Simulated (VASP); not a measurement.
```yaml
crystal:
  lattice:
    - [4.90360, 0.00000, 0.00000]
    - [0.00000, 4.90360, 0.00000]
    - [0.00000, 0.00000, 4.90360]
  atoms:
    - { symbol: Si, position: [0.50000, 0.50000, 0.50000] }
    - { symbol: Si, position: [0.00000, 0.00000, 0.00000] }
    - { symbol: Mo, position: [0.25000, 0.00000, 0.50000] }
    - { symbol: Mo, position: [0.50000, 0.25000, 0.00000] }
    - { symbol: Mo, position: [0.50000, 0.75000, 0.00000] }
    - { symbol: Mo, position: [0.75000, 0.00000, 0.50000] }
    - { symbol: Mo, position: [0.00000, 0.50000, 0.75000] }
    - { symbol: Mo, position: [0.00000, 0.50000, 0.25000] }
```

All values below come from PBE GGA, VASP's PBE PAW potentials (set 64) (plane waves; VASP). Run with 480 eV cut-off, 10×10×10 Γ-centred mesh, first-order Methfessel-Paxton smearing of 0.10 eV, potentials Si Mo_sv.

Each row applies one change to this cell, which was relaxed at other settings and keeps the small stress of the first row; at a fixed cut-off the stress holds a Pulay part, so it need not integrate to ΔE exactly. Stress is in GPa, positive when the cell is compressed.

| change | ΔE (meV/atom) | σxx | σyy | σzz | largest shear component, with its sign (GPa) | largest force (eV/Å) |
|---|---|---|---|---|---|---|
| none | 0.0 | 0.81 | 0.81 | 0.81 | 0.00 | 0.000 |
| isotropic strain of +0.5 % | 1.4 | -2.86 | -2.86 | -2.86 | 0.00 | 0.000 |
| isotropic strain of -0.5 % | 3.9 | 4.74 | 4.74 | 4.74 | 0.00 | 0.000 |
| isotropic strain of +1.0 % | 7.7 | -6.27 | -6.27 | -6.27 | 0.00 | 0.000 |
| isotropic strain of -1.0 % | 13.2 | 8.95 | 8.95 | 8.95 | 0.00 | 0.000 |
| isotropic strain of +1.5 % | 18.8 | -9.45 | -9.45 | -9.45 | 0.00 | 0.000 |
| isotropic strain of -1.5 % | 28.4 | 13.46 | 13.46 | 13.46 | 0.00 | 0.000 |
| isotropic strain of +2.0 % | 34.4 | -12.39 | -12.39 | -12.39 | 0.00 | 0.000 |
| isotropic strain of -2.0 % | ? | ? | ? | ? | ? | ? |
| isotropic strain of +2.5 % | 54.2 | -15.12 | -15.12 | -15.12 | 0.00 | 0.000 |
| isotropic strain of -2.5 % | 77.1 | 23.43 | 23.43 | 23.43 | 0.00 | 0.000 |
| isotropic strain of +3.0 % | ? | ? | ? | ? | ? | ? |
| isotropic strain of -3.0 % | 111.3 | 28.93 | 28.93 | 28.93 | 0.00 | 0.000 |

Problem. Some entries are withheld; supply them.

Solution. 
- isotropic strain of +3.0 %, ΔE (meV/atom): 78.0
- isotropic strain of +3.0 %, σxx: -17.65
- isotropic strain of +3.0 %, σyy: -17.65
- isotropic strain of +3.0 %, σzz: -17.65
- isotropic strain of +3.0 %, largest shear component, with its sign (GPa): 0.00
- isotropic strain of +3.0 %, largest force (eV/Å): 0.000
- isotropic strain of -2.0 %, ΔE (meV/atom): 49.6
- isotropic strain of -2.0 %, σxx: 18.28
- isotropic strain of -2.0 %, σyy: 18.28
- isotropic strain of -2.0 %, σzz: 18.28
- isotropic strain of -2.0 %, largest shear component, with its sign (GPa): 0.00
- isotropic strain of -2.0 %, largest force (eV/Å): 0.000

Failed runs are left out, and for metals the shear rows, which the mesh's noise covers.

The compound is Mo3Si in the A15 structure.
